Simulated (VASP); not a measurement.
Li₂O (antifluorite) is relaxed at rising pressure, each step from the one before. Symmetry mostly holds the structure type, and other phases were not tried. The k-mesh is the same at every pressure.

Consider the following.

```
Li2O
1.0
    0.00000     2.24519     2.24519
    2.24519     0.00000     2.24519
    2.24519     2.24519     0.00000
Li O
2 1
Direct
  0.25000   0.25000   0.25000
  0.75000   0.75000   0.75000
  0.00000   0.00000   0.00000
```

Method: LDA (Ceperley-Alder, Perdew-Zunger), VASP's LDA PAW potentials (set 64) (plane waves; VASP). Settings: 620 eV cut-off, 9×9×9 Γ-centred mesh, Gaussian smearing of 0.050 eV, potentials Li_sv O.

```tsv
P (GPa)	V (Å³/atom)	H − H(0) (eV/atom)	space group	k-mesh
0	7.55	0.000	Fm-3m	9×9×9
5	7.17	0.231	Fm-3m	9×9×9
10	6.89	0.452	Fm-3m	9×9×9
20	6.44	0.870	Fm-3m	9×9×9
30	6.11	1.264	Fm-3m	9×9×9
45	5.72	1.820	Fm-3m	9×9×9
```

Pressures at which the relaxation failed are left out.

The compound is Li2O in the antifluorite structure.
